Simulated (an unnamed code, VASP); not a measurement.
# Cross-check of Ga2SbAs (random alloy of the zinc-blende GaAs-GaSb line, x = 0.5) between VASP and the unnamed code, part 2 of 2

One calculation is typed for both programs; each brings its own data sets. How far apart do they land? Of the first pair: The structure shown is the start of the unnamed-code relaxation below; VASP solves that cell, so the two are compared at the walk's first step.

VASP 6.6.1 and the unnamed code.

So far: Set-up; the unnamed code: relaxation, PBE.

### Step 3. VASP: single point, PBE, start cell, pair 1

Level of this step: PBE; plane waves and PAW (Ga_d, Sb, As) (VASP).

The same cell, functional, mesh and smearing now go to VASP, with its own data sets.

Lines of VASP's logs that name or quote its potential files are left out.

The input, INCAR:

```
SYSTEM = Ga2SbAs
PREC = Accurate
ENCUT = 400
EDIFF = 1E-06
NELM = 120
ISMEAR = -1
SIGMA = 0.025
LREAL = Auto
ALGO = Normal
GGA = PE
NBANDS = 336
LORBIT = 11
LWAVE = .FALSE.
LCHARG = .FALSE.
ISIF = 2
LASPH = .TRUE.
GGA_COMPAT = .FALSE.
EFERMI = MIDGAP
NCORE = 2
```

The input, POSCAR:

```
Ga2SbAs
1.0
   11.9600000000      0.0000000000      0.0000000000
    0.0000000000     11.9600000000      0.0000000000
    0.0000000000      0.0000000000     11.9600000000
Ga Sb As
32 16 16
Direct
    0.0027173913      0.9989799331      0.9991220736
    0.0029180602      0.2487290970      0.2505267559
    0.2494565217      0.9993561873      0.2518979933
    0.2500668896      0.2509698997      0.9981605351
    0.0015133779      0.9988628763      0.4997909699
    0.9988377926      0.2493394649      0.7488461538
    0.2481270903      0.0003929766      0.7527759197
    0.2487458194      0.2528260870      0.5000836120
    0.0002006689      0.5010284281      0.0005016722
    0.9996488294      0.7509782609      0.2513963211
    0.2487374582      0.5020986622      0.2508612040
    0.2518896321      0.7525418060      0.0036538462
    0.0002675585      0.5014715719      0.5005267559
    0.0003762542      0.7512709030      0.7496321070
    0.2503260870      0.5002006689      0.7488795987
    0.2519983278      0.7503093645      0.4993729097
    0.4994230769      0.0000668896      0.9989632107
    0.5006688963      0.2509866221      0.2481688963
    0.7495484950      0.0000501672      0.2477006689
    0.7505936455      0.2478093645      0.9999414716
    0.4999581940      0.9987040134      0.5021321070
    0.5027173913      0.2505685619      0.7479933110
    0.7479431438      0.0009197324      0.7513294314
    0.7513377926      0.2500836120      0.4996906355
    0.5008862876      0.5002341137      0.0001337793
    0.4994816054      0.7459280936      0.2517391304
    0.7497658863      0.4997993311      0.2500334448
    0.7504180602      0.7494983278      0.0008277592
    0.5036622074      0.4968311037      0.4989214047
    0.5000668896      0.7496237458      0.7522324415
    0.7478678930      0.5005183946      0.7508361204
    0.7509364548      0.7504013378      0.5004682274
    0.1232107023      0.1264464883      0.1211538462
    0.1234364548      0.1245484950      0.6258862876
    0.3744983278      0.6258193980      0.3748662207
    0.3726588629      0.8725919732      0.1241638796
    0.1246571906      0.8753093645      0.8756939799
    0.6252759197      0.3762374582      0.3734113712
    0.8755267559      0.1264130435      0.3735618729
    0.8722993311      0.3768812709      0.1256772575
    0.6264381271      0.3746989967      0.8739882943
    0.8739632107      0.1258695652      0.8730936455
    0.6260284281      0.6253929766      0.1261371237
    0.6286622074      0.8757357860      0.3748327759
    0.8747073579      0.8766471572      0.1253595318
    0.6265133779      0.6292307692      0.6245819398
    0.6245234114      0.8761371237      0.8744732441
    0.8748829431      0.8769397993      0.6256187291
    0.1245819398      0.3774414716      0.3715468227
    0.3731605351      0.1247073579      0.3735284281
    0.3769063545      0.3765133779      0.1258361204
    0.1235869565      0.3738795987      0.8749832776
    0.3762374582      0.1246822742      0.8735200669
    0.3739297659      0.3753177258      0.6285117057
    0.1244063545      0.6230936455      0.1244230769
    0.1265635452      0.8754765886      0.3764799331
    0.1216220736      0.6244899666      0.6263795987
    0.3756270903      0.6252006689      0.8768896321
    0.3739297659      0.8757107023      0.6251337793
    0.6261705686      0.1242474916      0.1270484950
    0.6282859532      0.1218896321      0.6270735786
    0.8748327759      0.3764464883      0.6262541806
    0.8731187291      0.6241387960      0.3733277592
    0.8771571906      0.6248160535      0.8739715719
```

The input, KPOINTS:

```
Automatic mesh
0
Gamma
1 1 1
0 0 0
```

PAW data sets: Ga_d, Sb and As (PBE family, release 64).

The run is started by

```
$ mpirun -np 8 vasp_gam
```

Numbers of over 12 decimals in the logs are rounded to 6 here.

The program printed:

```text
[banner, memory and clock lines left out]
running    8 mpi-ranks, on    1 nodes
[...]
LDA part: xc-table for (Slater+PW92), standard interpolation
 POSCAR, INCAR and KPOINTS ok, starting setup
[...]
entering main loop
       N       E                     dE             d eps       ncg     rms          rms(c)
DAV:   1     0.823301571398E+04    0.82330E+04   -0.20505E+05   720   0.228E+03
DAV:   2     0.196718870823E+04   -0.62658E+04   -0.60948E+04   688   0.643E+02
DAV:   3     0.330641386126E+02   -0.19341E+04   -0.18195E+04   832   0.223E+02
DAV:   4    -0.224215739568E+03   -0.25728E+03   -0.24417E+03   800   0.787E+01
[...]
DAV:  15    -0.239948669979E+03   -0.23600E-04   -0.18113E-04   968   0.399E-02    0.546E-03
DAV:  16    -0.239948671742E+03   -0.17625E-05   -0.14370E-05   664   0.185E-02    0.323E-03
DAV:  17    -0.239948671674E+03    0.68278E-07   -0.22571E-06   488   0.150E-02
   1 F= -.23994867E+03 E0= -.23990309E+03  d E =-.911727E-01
```

From OUTCAR (step 3):

```text
  Total       19.6954645     19.4766885     20.2570576      1.8456820      2.1592322     -2.8226336
  in kB       18.4451958     18.2403078     18.9711391      1.7285180      2.0221641     -2.6434528
  external PRESSURE =      18.5522142 kB  Pullay stress =       0.0000000 kB

 POSITION                                       TOTAL-FORCE (eV/Angst)
 -----------------------------------------------------------------------------------
      0.03250     11.94780     11.94950        -0.524631      0.128594     -0.027432
      0.03490      2.97480      2.99630         0.329450      0.872700      0.379520
      2.98350     11.95230      3.01270        -0.113424      0.152342      0.915162
      2.99080      3.00160     11.93800         0.777726      0.649514     -0.526692
      0.01810     11.94640      5.97750         0.482376     -0.485158     -0.681235
     11.94610      2.98210      8.95620         0.006708      1.354392      0.072699
      2.96760      0.00470      9.00320         1.405644      0.034245     -0.223521
      2.97500      3.02380      5.98100         0.577695      0.365110     -0.592730
      0.00240      5.99230      0.00600         0.580775      0.395402     -0.620409
     11.95580      8.98170      3.00670         0.614123     -0.678430      0.538901
      2.97490      6.00510      3.00030        -0.460954     -0.740036     -0.798426
      3.01260      9.00040      0.04370        -0.474175     -1.757947     -0.500778
      0.00320      5.99760      5.98630        -0.168683     -0.110114     -0.053706
      0.00450      8.98520      8.96560        -0.054870     -1.250548      0.026758
[...]
-----------------------------------------------------------------------------------
    total drift:                               -0.016334      0.069151     -0.008123

  FREE ENERGIE OF THE ION-ELECTRON SYSTEM (eV)
  ---------------------------------------------------
  free  energy   TOTEN  =      -239.9486716736 eV

  energy  without entropy=     -239.8574990041  energy(sigma->0) =     -239.90308534

[... 2 further parts left out ...]
```

The gap is under twice the smearing width, so the edge states are partly filled and the run can't tell a small gap from a semimetal.

### Step 4. Comparison

Known differences besides the potentials themselves: the data sets hold 896 valence electrons in the unnamed code (on its default PAW (the set named soft_2) files) and 576 in VASP; the cutoff is 420 eV in the unnamed code and 400 eV in VASP (PREC = Accurate, projectors in real space). Total energies have different zeros and are not compared.

Forces on 10 of the 64 atoms, those with the largest forces and the largest differences (eV/Å; atoms numbered as in POSCAR):

```csv
atom,"unnamed code x, y, z","VASP x, y, z"
Ga6,"0.009, 1.352, 0.074","0.007, 1.354, 0.073"
Ga7,"1.402, 0.035, -0.224","1.406, 0.034, -0.224"
Ga12,"-0.471, -1.749, -0.496","-0.474, -1.758, -0.501"
Ga16,"-0.794, 0.626, 0.907","-0.793, 0.626, 0.911"
Ga24,"-0.034, 0.083, 1.303","-0.032, 0.082, 1.307"
Ga30,"-1.331, 0.015, -0.092","-1.336, 0.012, -0.090"
Ga31,"1.443, 0.127, -0.167","1.446, 0.128, -0.167"
Sb42,"0.144, -0.183, 0.236","0.142, -0.185, 0.222"
Sb48,"-0.059, -0.098, -0.088","-0.063, -0.080, -0.089"
As59,"-0.030, -0.019, 0.175","-0.041, -0.012, 0.178"
```

The forces differ by 4.6 meV/Å r.m.s., which is 0.9 % of the r.m.s. force of 0.483 eV/Å (both taken over all components).

### Step 5. The unnamed code: relaxation, PBE

This run makes the geometry at which the two programs are then compared. The cell compared in this pair holds 1748.25 Å³, against 1710.78 Å³ for the pair before.

The structure compared here is the end of the unnamed-code relaxation.

This is the run of step 2 again, met here at its other cell.

### Step 6. VASP: single point, PBE, relaxed cell, pair 2

The same cell, functional, mesh and smearing now go to VASP, with its own data sets.

Edit INCAR of step 3 so:

```diff
@@ -2,3 +2,3 @@
 PREC = Accurate
-ENCUT = 400
+ENCUT = 500
 EDIFF = 1E-06
```

The input, POSCAR:

```
Ga2SbAs
1.0
   12.0176240000      0.0902130000     -0.0260690000
    0.0902130000     12.0143230000      0.0256610000
   -0.0260690000      0.0256610000     12.1091510000
Ga Sb As
32 16 16
Direct
    0.0023500000      0.0000300000      0.0016100000
    0.0093700000      0.2579800000      0.2608600000
    0.2511400000      0.9992300000      0.2675300000
    0.2556900000      0.2568700000      0.9912400000
    0.0090400000      0.9928100000      0.4959000000
    0.0030900000      0.2637700000      0.7514600000
    0.2625700000      0.0011700000      0.7522900000
    0.2559400000      0.2574700000      0.4942500000
    0.0093700000      0.5036200000      0.9941500000
    0.0090900000      0.7429800000      0.2557500000
    0.2445700000      0.4927500000      0.2432200000
    0.2501700000      0.7348700000      0.0037300000
    0.0037000000      0.4998200000      0.5017100000
    0.0037300000      0.7366000000      0.7489800000
    0.2488300000      0.4995300000      0.7485000000
    0.2445100000      0.7552300000      0.5104900000
    0.4986200000      0.0121200000      0.9995400000
    0.4906300000      0.2462700000      0.2452200000
    0.7428200000      0.0078000000      0.2436000000
    0.7417100000      0.2456400000      0.0102300000
    0.4924100000      0.0070400000      0.5075300000
    0.4943400000      0.2459300000      0.7443100000
    0.7425300000      0.0056600000      0.7422800000
    0.7504900000      0.2512600000      0.5171600000
    0.4863000000      0.4980300000      0.0001100000
    0.5012300000      0.7484500000      0.2536200000
    0.7578300000      0.5055800000      0.2613700000
    0.7585600000      0.7430800000      0.9904300000
    0.4931800000      0.4912300000      0.5099500000
    0.4852700000      0.7494800000      0.7516500000
    0.7640800000      0.4984400000      0.7522200000
    0.7561600000      0.7414200000      0.4934900000
    0.1308300000      0.1291100000      0.1252200000
    0.1294000000      0.1292700000      0.6224200000
    0.3681500000      0.6230700000      0.3757000000
    0.3710500000      0.8776400000      0.1234400000
    0.1286700000      0.8715100000      0.8719800000
    0.6230400000      0.3720200000      0.3756000000
    0.8740800000      0.1290200000      0.3761800000
    0.8775000000      0.3788900000      0.1234500000
    0.6220600000      0.3751600000      0.8714200000
    0.8721400000      0.1302400000      0.8720400000
    0.6255100000      0.6226100000      0.1199500000
    0.6226400000      0.8805600000      0.3765500000
    0.8763000000      0.8717800000      0.1257200000
    0.6238100000      0.6233900000      0.6264300000
    0.6204000000      0.8764100000      0.8717500000
    0.8760900000      0.8720600000      0.6213100000
    0.1282100000      0.3805100000      0.3758000000
    0.3741800000      0.1280600000      0.3765100000
    0.3700200000      0.3735600000      0.1210700000
    0.1288300000      0.3804000000      0.8711500000
    0.3763800000      0.1296100000      0.8711400000
    0.3700500000      0.3736600000      0.6255100000
    0.1248000000      0.6207800000      0.1241000000
    0.1280200000      0.8707700000      0.3760500000
    0.1259900000      0.6221200000      0.6234900000
    0.3681400000      0.6213300000      0.8719300000
    0.3724200000      0.8776500000      0.6249000000
    0.6164200000      0.1284100000      0.1245900000
    0.6186700000      0.1283600000      0.6233500000
    0.8794500000      0.3792600000      0.6243000000
    0.8836700000      0.6235700000      0.3761100000
    0.8823000000      0.6214100000      0.8709900000
```

KPOINTS is that of step 3.

The run is started by

```
$ mpirun -np 8 vasp_gam
```

The program printed:

```text
[... set-up lines as in an earlier step ...]
 entering main loop
       N       E                     dE             d eps       ncg     rms          rms(c)
DAV:   1     0.892849617300E+04    0.89285E+04   -0.23337E+05   704   0.255E+03
DAV:   2     0.226601397740E+04   -0.66625E+04   -0.64722E+04   672   0.735E+02
DAV:   3     0.630714655223E+02   -0.22029E+04   -0.20895E+04   856   0.252E+02
DAV:   4    -0.223426526157E+03   -0.28650E+03   -0.27130E+03   792   0.857E+01
[...]
DAV:  17    -0.243130085506E+03   -0.21608E-05   -0.28794E-05   848   0.254E-02    0.169E-03
DAV:  18    -0.243130086792E+03   -0.12856E-05   -0.74194E-06   544   0.112E-02    0.193E-03
DAV:  19    -0.243130086955E+03   -0.16339E-06   -0.11951E-06   392   0.529E-03
   1 F= -.24313009E+03 E0= -.24312457E+03  d E =-.110358E-01
```

From OUTCAR (step 6):

```text
  Total        1.1052055      1.0814279      1.1913645     -0.0852108      0.0128205     -0.0001826
  in kB        1.0128626      0.9910716      1.0918227     -0.0780912      0.0117493     -0.0001673
  external PRESSURE =       1.0319190 kB  Pullay stress =       0.0000000 kB

 POSITION                                       TOTAL-FORCE (eV/Angst)
 -----------------------------------------------------------------------------------
      0.02820      0.00061      0.01944        -0.006586      0.009428     -0.000324
      0.12908      3.10699      3.16517        -0.011876      0.007369     -0.001077
      3.10128     12.03459      3.25866        -0.006452      0.008359      0.000417
      3.07012      3.13462     12.00300        -0.007355     -0.001535     -0.001979
      0.18528     11.94148      6.03017        -0.008961      0.010027     -0.000954
      0.04134      3.18858      9.10623        -0.006227      0.002510     -0.001708
      3.13596      0.05705      9.10278        -0.012831      0.004343     -0.000899
      3.08613      3.12910      5.98488        -0.009351      0.001757     -0.001940
      0.13212      6.07701     12.05099        -0.008644      0.004218      0.000051
      0.16960      8.93378      3.11574        -0.004050      0.003922     -0.001279
      2.97726      5.94836      2.95146        -0.002857      0.007065     -0.002198
      3.07265      8.85163      0.05750        -0.008037      0.015051      0.001114
      0.07648      6.01821      6.08801        -0.004670      0.003624     -0.000326
      0.09175      8.86931      9.08832        -0.006920      0.018628      0.001054
[...]
-----------------------------------------------------------------------------------
    total drift:                                0.019168      0.036929     -0.004360

  FREE ENERGIE OF THE ION-ELECTRON SYSTEM (eV)
  ---------------------------------------------------
  free  energy   TOTEN  =      -243.1300869552 eV

  energy  without entropy=     -243.1190511867  energy(sigma->0) =     -243.12456907

[... 1 part as in an earlier step ...]

[... 1 further part left out ...]
```

The run ends at a pressure of 0.10 GPa, with forces up to 0.021 eV/Å.

### Step 7. Comparison

What differs besides the data sets and the points named for the pairs above, as far as they apply: the data sets hold 896 valence electrons in the unnamed code (on its default PAW (the set named soft_2) files) and 576 in VASP; the cutoff is 420 eV in the unnamed code and 500 eV in VASP (PREC = Accurate, projectors in real space). Total energies have different zeros and are not compared.

The two programs side by side:

```csv
quantity,unnamed code,VASP,difference
pressure (GPa),0.00,0.10,-0.10
gap on the k mesh (eV),0.202,0.202,0.000
```

The largest component of a force difference here is 9 meV/Å. A gap on the mesh is an upper bound, since the band edges may lie between its points.

### Step 8. Results

| Quantity | Value |
| --- | --- |
| r.m.s. force difference (single point, PBE, start cell, pair 1) | 0.94 % of the r.m.s. force |
| difference in gap on the k mesh (single point, PBE, relaxed cell, pair 2) | 7.0e-5 eV |

The r.m.s. force difference is 0.94 % of the r.m.s. force (single point, PBE, start cell, pair 1), within the 3 % picked in this series as the mark of a large difference. The data sets hold unlike numbers of valence electrons (896 in the unnamed code and 576 in VASP), so part of the differences may come from the potentials. How closely two codes agree says nothing of how well the functional describes the real material.

[Lines on the potential files, build, host, timing and source positions are cut from VASP's logs without a mark.]

[Logs are printed without paths, hosts, clocks, repeated set-up lines and the standing remarks that a program may print on its own settings, such as how far it seeks lower states.]

[Hosts, paths, dates, database ids (printed as entryN), source tags and the programs' standing remarks are cut or masked in the printed files.]

[VASP runs that did not converge can be left out without a line of their own.]
